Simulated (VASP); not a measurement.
Set up this calculation in VASP 6.6.1, as the native input.

| Property | Result |
| --- | --- |
| Task | single point |
| Functional | PBEsol |
| Potentials or basis | VASP PAW PBE potentials, release 64 (As, Sb) |
| Cutoff | 520 eV |
| k mesh | 9 × 8 × 1 |
| Occupations | fermi-dirac, width 0.05 eV |
| Spin | no spin polarisation |
| Dipole correction | yes |
| Further INCAR settings | ALGO = Fast; EDIFF = 1e-06; NBANDS = 18 |

The structure of SbAs (puckered sheet) lies in POSCAR:

```
SbAs
1.0
    4.0552829584      0.0000000000      0.0000000000
    0.0000000000      4.3980154607      0.0000000000
    0.0000000000      0.0000000000     18.8388000000
As Sb
2 2
Direct
    0.0000000000      0.0450685211      0.5753439851
    0.5000000000      0.5450685211      0.4246560149
    0.5000000000      0.4549314789      0.5631371263
    0.0000000000      0.9549314789      0.4368628737
```

These files were run (other wordings do the same):

INCAR

```
SYSTEM = SbAs
PREC     = Accurate       ! precision mode
ENCUT    = 520            ! plane-wave cutoff, eV
EDIFF    = 1E-6           ! SCF threshold, eV
ISMEAR   = -1             ! smearing method
SIGMA    = 0.05           ! smearing width, eV
LREAL    = .False.        ! projectors in reciprocal space
LASPH    = .True.         ! aspherical terms in the spheres
NELM     = 100            ! most SCF steps
ALGO     = Fast           ! electronic algorithm
ISIF     = 2              ! what is computed and relaxed
LWAVE    = .False.        ! write WAVECAR
LCHARG   = .False.        ! write CHGCAR
LDIPOL   = .True.       
IDIPOL   = 3            
DIPOL    = 0.5 0.5 0.500
GGA      = PS             ! functional
NBANDS   = 18             ! bands
```

KPOINTS

```
regular mesh
0
Gamma
  9 8 1
  0 0 0
```

Potentials or basis: VASP PAW PBE potentials, release 64 (As, Sb).

Launch:

```bash
$ cat potpaw_PBE.64/As/POTCAR potpaw_PBE.64/Sb/POTCAR > POTCAR
$ mpirun -np 1 vasp_std > vasp.out
```

It gave:

- Largest force: 0.091 eV/Å
- Band gap on the k mesh: 0.31 eV, direct

Caveat: the PAW data sets were made with another functional, which shifts forces and pressure a little; spin-orbit coupling is left out, which moves the levels of the heavy elements.

It took 5.4 min on 1 thread of AMD EPYC 7R43 64-Core Processor (Zen 3), on a shared host, peak memory 0.43 GiB.
